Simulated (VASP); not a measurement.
All values below come from PBE GGA, VASP's PBE PAW potentials (set 64) (plane waves; VASP).

VASP ran on this input.

### INCAR
```
! general
SYSTEM =Gd
PREC   =Accurate
ENCUT  =480
LREAL  =.False.
LASPH  =.True.

! electronic loop
EDIFF  =1E-7
NELM   =100
ALGO   =Normal
LMAXMIX=6

! smearing
ISMEAR =1
SIGMA  =0.1

! functional
GGA    =PE

! ions
IBRION =2
NSW    =40
ISIF   =3
EDIFFG =-0.01
PSTRESS=150

! output
LWAVE  =.False.
LCHARG =.False.
```

### POSCAR
```
Gd
1.0
  1.6445417444  -2.8484295144   0.0000000000
  1.6445417444   2.8484295144   0.0000000000
  0.0000000000   0.0000000000   5.3869580266
Gd
2
Direct
  0.3333330000   0.6666670000   0.2500000000
  0.6666670000   0.3333330000   0.7500000000
```

KPOINTS:
```
Automatic mesh
0
Gamma
10 10 6
0 0 0
```

POTCAR, in this order: Gd_3 (PBE.64 set). Program: vasp_std.

The run wrote:

File OUTCAR:
```
 ion  position               nearest neighbor table
   1  0.333  0.667  0.250-   2 3.30   2 3.30   2 3.30   2 3.30   2 3.30   2 3.30
   2  0.667  0.333  0.750-   1 3.30   1 3.30   1 3.30   1 3.30   1 3.30   1 3.30
  LATTYP: Found a hexagonal cell.
 ALAT       =     3.2890831926
 C/A-ratio  =     1.6378296660
 Subroutine PRICEL returns:
 Original cell was already a primitive cell.
 Subroutine GETGRP returns: Found 24 space group operations
The static configuration has the point symmetry D_3d.
 The point group associated with its full space group is D_6h.
The dynamic configuration has the point symmetry D_3d.
 Subroutine INISYM returns: Found 24 space group operations
 Subroutine IBZKPT returns following result:
 Found     56 irreducible k-points:

 Following reciprocal coordinates:
            Coordinates               Weight
  0.000000  0.000000  0.000000      1.000000
  0.100000 -0.000000  0.000000      6.000000
  0.200000 -0.000000  0.000000      6.000000
  0.300000  0.000000  0.000000      6.000000
  0.400000 -0.000000  0.000000      6.000000
  0.500000 -0.000000  0.000000      3.000000
  0.100000  0.100000  0.000000      6.000000
  0.200000  0.100000  0.000000     12.000000
  0.300000  0.100000  0.000000     12.000000
  0.400000  0.100000  0.000000     12.000000
  0.200000  0.200000  0.000000      6.000000
  0.300000  0.200000  0.000000     12.000000
  0.400000  0.200000  0.000000      6.000000
  0.300000  0.300000  0.000000      6.000000
  0.000000  0.000000  0.166667      2.000000
  0.100000 -0.000000  0.166667     12.000000
  0.200000 -0.000000  0.166667     12.000000
  0.300000  0.000000  0.166667     12.000000
  0.400000 -0.000000  0.166667     12.000000
  0.500000 -0.000000  0.166667      6.000000
  0.100000  0.100000  0.166667     12.000000
  0.200000  0.100000  0.166667     24.000000
  0.300000  0.100000  0.166667     24.000000
  0.400000  0.100000  0.166667     24.000000
  0.200000  0.200000  0.166667     12.000000
  0.300000  0.200000  0.166667     24.000000
  0.400000  0.200000  0.166667     12.000000
  0.300000  0.300000  0.166667     12.000000
  0.000000  0.000000  0.333333      2.000000
  0.100000 -0.000000  0.333333     12.000000
  0.200000 -0.000000  0.333333     12.000000
  0.300000  0.000000  0.333333     12.000000
  0.400000 -0.000000  0.333333     12.000000
  0.500000 -0.000000  0.333333      6.000000
  0.100000  0.100000  0.333333     12.000000
  0.200000  0.100000  0.333333     24.000000
  0.300000  0.100000  0.333333     24.000000
  0.400000  0.100000  0.333333     24.000000
  0.200000  0.200000  0.333333     12.000000
  0.300000  0.200000  0.333333     24.000000
   k-points           NKPTS =     56   k-points in BZ     NKDIM =     56   number of bands    NBANDS=     13
   number of dos      NEDOS =    301   number of ions     NIONS =      2
   total plane-waves  NPLWV =  23040
   dimension x,y,z NGX =    24 NGY =   24 NGZ =   40
   dimension x,y,z NGXF=    48 NGYF=   48 NGZF=   80
   ions per type =               2
   PREC   = accura    normal or accurate (medium, high low for compatibility)
   ISTART =      0    job   : 0-new  1-cont  2-samecut
   ICHARG =      2    charge: 1-file 2-atom 10-const
   ISPIN  =      1    spin polarized calculation?
   LNONCOLLINEAR =      F non collinear calculations
   LSORBIT =      F    spin-orbit coupling
   INIWAV =      1    electr: 0-lowe 1-rand  2-diag
   ENCUT  =  480.0 eV  35.28 Ry    5.94 a.u.   5.88  5.88  9.62*2*pi/ulx,y,z
   NELM   =    100;   NELMIN=  2; NELMDL= -5     # of ELM steps
   EDIFF  = 0.1E-06   stopping-criterion for ELM
   LREAL  =      F    real-space projection
...
```

**OSZICAR**
```
       N       E                     dE             d eps       ncg     rms          rms(c)
DAV:   1     0.412786005469E+02    0.41279E+02   -0.87351E+03  1456   0.120E+03
DAV:   2    -0.692317274256E+01   -0.48202E+02   -0.47055E+02  1651   0.240E+02
DAV:   3    -0.850782858089E+01   -0.15847E+01   -0.14012E+01  1913   0.272E+01
DAV:   4    -0.853164179512E+01   -0.23813E-01   -0.23753E-01  1782   0.329E+00
DAV:   5    -0.853218905097E+01   -0.54726E-03   -0.54713E-03  1993   0.380E-01    0.264E+01
DAV:   6    -0.853997075776E+01   -0.77817E-02   -0.22872E-02  1606   0.127E+00    0.158E+01
DAV:   7    -0.855479531682E+01   -0.14825E-01   -0.40838E-02  1536   0.168E+00    0.269E-01
DAV:   8    -0.855445341245E+01    0.34190E-03   -0.25975E-03  1741   0.395E-01    0.704E-02
DAV:   9    -0.855445718281E+01   -0.37704E-05   -0.20172E-04  1844   0.109E-01    0.279E-02
DAV:  10    -0.855445170549E+01    0.54773E-05   -0.21627E-05  1656   0.357E-02    0.216E-02
DAV:  11    -0.855445258491E+01   -0.87942E-06   -0.24580E-06  1671   0.121E-02    0.121E-03
DAV:  12    -0.855445267462E+01   -0.89710E-07   -0.13612E-07  1186   0.298E-03
   1 F= -.38294219E+01 E0= -.38296993E+01  d E =-.382942E+01
```

File OUTCAR:
```
------------------------ aborting loop because EDIFF is reached ----------------------------------------
  FORCE on cell =-STRESS in cart. coord.  units (eV):
  Direction    XX          YY          ZZ          XY          YZ          ZX
  --------------------------------------------------------------------------------------
  Total        4.7179880      4.7179869      4.7298831      0.0000000      0.0000000     -0.0000000
  in kB      149.7764205    149.7763846    150.1540399      0.0000000      0.0000000     -0.0000000
  external PRESSURE =      -0.0977183 kB  Pullay stress =     150.0000000 kB
  volume of cell :       50.47
      direct lattice vectors                 reciprocal lattice vectors
     1.644541744 -2.848429514  0.000000000     0.304036065 -0.175535325  0.000000000
     1.644541744  2.848429514  0.000000000     0.304036065  0.175535325  0.000000000
     0.000000000  0.000000000  5.386958027     0.000000000  0.000000000  0.185633524
 POSITION                                       TOTAL-FORCE (eV/Angst)
 -----------------------------------------------------------------------------------
      1.64454      0.94948      1.34674        -0.000000      0.000000      0.000000
      1.64454     -0.94948      4.04022         0.000000      0.000000      0.000000
 -----------------------------------------------------------------------------------
    total drift:                                0.000000      0.000089     -0.000010
  FREE ENERGIE OF THE ION-ELECTRON SYSTEM (eV)
  ---------------------------------------------------
  free  energy   TOTEN  =        -8.5544526746 eV

  energy  without entropy=       -8.5552848626  energy(sigma->0) =       -8.55473007
  enthalpy is  TOTEN    =        -3.8294218827 eV   P V=        4.7250307919

 reached required accuracy - stopping structural energy minimisation
```
(Selected blocks of OUTCAR.)

The 4f electrons are frozen in the core of the lanthanide potential, so the 4f levels and their magnetism are missing. The run is also not spin-polarised, though Gd is a ferromagnetic metal at ambient pressure and low temperature.

The crystal is elemental Gd, held in the hcp structure. It was relaxed first under an external pressure of 15 GPa, at which real Gd has already left hcp for another close-packed stacking.
